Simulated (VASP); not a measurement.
Level of theory: PBE GGA + U (Dudarev), VASP's PBE PAW potentials (set 64) (plane waves; VASP).

VASP ran on this input.

INCAR:
```
SYSTEM = VN
PREC = Accurate; ENCUT = 400; LREAL = .FALSE.
LASPH = .TRUE.
EDIFF = 1E-6; NELM = 100; ALGO = Normal
LMAXMIX = 4
ISMEAR = 1; SIGMA = 0.05
GGA = PE
LDAUL = 2 -1
LDAUU = 5.0 0
LDAUJ = 0 0
LDAU = .TRUE.; LDAUTYPE = 2
ISIF = 2
LWAVE = .FALSE.; LCHARG = .FALSE.
```

**KPOINTS**
```
K-points
0
gamma
 9 9 9
```

### POSCAR
```
VN
1
    0.0000000000     2.0624650000     2.0624650000
    2.0624650000     0.0000000000     2.0624650000
    2.0624650000     2.0624650000     0.0000000000
V N
1 1
Direct
  0.0000000000   0.0000000000   0.0000000000
  0.5000000000   0.5000000000   0.5000000000
```

POTCAR, in this order: V_sv N (PBE.64 set). Program: vasp_std.

At this cut-off the stress carries a Pulay error, which pulls relaxed volumes low.

Problem. Predict the energy per atom (σ→0), pressure, band gap (on the k-mesh).

Solution. 
The energy per atom (σ→0) is -6.976 eV/atom. The band gap (on the k-mesh) is none (metal, semimetal or under 0.01 eV) and the pressure is 74.3 kbar.

### OSZICAR
```
...
DAV:   8    -0.139766159266E+02    0.10651E+00   -0.77739E-01   984   0.126E+01    0.134E+00
DAV:   9    -0.139549657433E+02    0.21650E-01   -0.57087E-02  1019   0.346E+00    0.492E-01
DAV:  10    -0.139532113495E+02    0.17544E-02   -0.73516E-03  1097   0.119E+00    0.251E-01
DAV:  11    -0.139530423367E+02    0.16901E-03   -0.98062E-04   955   0.418E-01    0.700E-02
DAV:  12    -0.139530955037E+02   -0.53167E-04   -0.33373E-04   925   0.219E-01    0.101E-01
DAV:  13    -0.139530621214E+02    0.33382E-04   -0.19670E-04   920   0.194E-01    0.190E-02
DAV:  14    -0.139530629766E+02   -0.85516E-06   -0.57809E-06   912   0.274E-02
   1 F= -.13953063E+02 E0= -.13952798E+02  d E =-.795215E-03
```

The structure comes from a computed database's VN entry; how it stands against other phases isn't given here. The cell was not relaxed at this level. The run is one of a series of settings (LDAU = .TRUE., LDAUJ = 0 0, LDAUL = 2 -1, LDAUTYPE = 2, LDAUU = 5.0 0 against the base run), some of them coarse on purpose. The run is not spin-polarised, so no magnetic state was tried. VASP warned that the highest band is occupied, so more bands are needed.
